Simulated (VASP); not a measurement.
Li$_{2}$S (antifluorite), at 0.96 of the tabulated volume:

```
Li2S
1.0
    0.00000     2.82135     2.82135
    2.82135     0.00000     2.82135
    2.82135     2.82135     0.00000
Li S
2 1
Direct
  0.25000   0.25000   0.25000
  0.75000   0.75000   0.75000
  0.00000   0.00000   0.00000
```

The lowest empty band near X, direction along the valley's axis, from mBJ (TB09) with spin-orbit coupling in VASP (PAW); its two spin partners are averaged. The gap over the points computed is 4.85 eV, and the next band on that side lies 3.35 eV away at the edge.

Settings: 520 eV cut-off, 8×8×8 Γ-centred mesh, Gaussian smearing of 0.050 eV, potentials Li_sv S.

```json
[
 {"distance from the edge in k (1/Å)": "0.025", "distance in energy (meV)": "3.7"},
 {"distance from the edge in k (1/Å)": "0.035", "distance in energy (meV)": "7.3"},
 {"distance from the edge in k (1/Å)": "0.050", "distance in energy (meV)": "14.8"},
 {"distance from the edge in k (1/Å)": "0.070", "distance in energy (meV)": "28.9"}
]
```

**Question.** Fit E(1 + αE) = ħ²k²/2m* (ħ²/2m0 = 3.810 eV Å²) and predict the row at 0.095 1/Å.

**Answer.** The rows don't resolve α, so a parabola serves: the electron mass is m* = 0.645 m0, and so 53.3 meV. The run gave 53.2 meV, -0.1 meV from the fit.

Left out are points under 3 meV from the edge, since the levels carry 0.1 meV, and points farther than half the way to the next band.

The compound is Li2S in the antifluorite structure. The cell was not relaxed at this level.
